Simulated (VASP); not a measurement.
All values below come from PBEsol GGA, VASP's PBE PAW potentials (set 64) (plane waves; VASP).

A VASP calculation is set up with these files.

INCAR:
```
SYSTEM = EuO
PREC = Accurate
ENCUT = 650
EDIFF = 1E-7
NELM = 100
ALGO = Normal
LREAL = .FALSE.
LASPH = .TRUE.
ISMEAR = 0
SIGMA = 0.05
GGA = PS
LMAXMIX = 6
LWAVE = .FALSE.
LCHARG = .FALSE.
IBRION = 6
ISIF = 3
NFREE = 2
POTIM = 0.015
NSW = 1
```

KPOINTS:
```
Automatic mesh
0
Gamma
8 8 8
0 0 0
```

**POSCAR**
```
EuO
1
    0.0000000000     2.4488789181     2.4488789181
    2.4488789181     0.0000000000     2.4488789181
    2.4488789181     2.4488789181     0.0000000000
Eu O
1 1
Direct
  0.0000000000   0.0000000000   0.0000000000
  0.5000000000   0.5000000000   0.5000000000
```

POTCAR, in this order: Eu_2 O (PBE.64 set). Program: vasp_std.

The run wrote:

**OUTCAR**
```


   1 f  =    5.702563 THz    35.830259 2PiTHz  190.217020 cm-1    23.583894 meV

   2 f  =    5.702563 THz    35.830259 2PiTHz  190.217020 cm-1    23.583894 meV

   3 f  =    5.702563 THz    35.830259 2PiTHz  190.217020 cm-1    23.583894 meV

   4 f/i=    0.002962 THz     0.018612 2PiTHz    0.098810 cm-1     0.012251 meV

   5 f/i=    0.002962 THz     0.018612 2PiTHz    0.098810 cm-1     0.012251 meV

   6 f/i=    0.002962 THz     0.018612 2PiTHz    0.098810 cm-1     0.012251 meV

 ELASTIC MODULI CONTR FROM IONIC RELAXATION (kBar)
 Direction    XX          YY          ZZ          XY          YZ          ZX
 --------------------------------------------------------------------------------
 XX           0.0000      0.0000      0.0000      0.0000      0.0000      0.0000
 YY           0.0000      0.0000      0.0000      0.0000      0.0000      0.0000
 ZZ           0.0000      0.0000      0.0000      0.0000      0.0000      0.0000
 XY           0.0000      0.0000      0.0000      0.0000      0.0000      0.0000
 YZ           0.0000      0.0000      0.0000      0.0000      0.0000      0.0000
 ZX           0.0000      0.0000      0.0000      0.0000      0.0000      0.0000
 --------------------------------------------------------------------------------

 TOTAL ELASTIC MODULI (kBar)
 Direction    XX          YY          ZZ          XY          YZ          ZX
 --------------------------------------------------------------------------------
 XX        2822.6043    506.6719    506.6719      0.0000      0.0000      0.0000
 YY         506.6719   2822.6043    506.6719     -0.0000     -0.0000      0.0000
 ZZ         506.6719    506.6719   2822.6043      0.0000      0.0000      0.0000
 XY           0.0000     -0.0000      0.0000    567.5933      0.0000     -0.0000
 YZ           0.0000     -0.0000      0.0000      0.0000    567.5933      0.0000
 ZX           0.0000      0.0000      0.0000     -0.0000      0.0000    567.5933
 --------------------------------------------------------------------------------
```
(Selected blocks of OUTCAR.)

The 4f electrons are frozen in the core of the lanthanide potential, so 4f levels, which can set the real gap, and their magnetism are missing.

The compound is EuO in the rock salt structure. It was relaxed first, which changed the volume by -13 %.
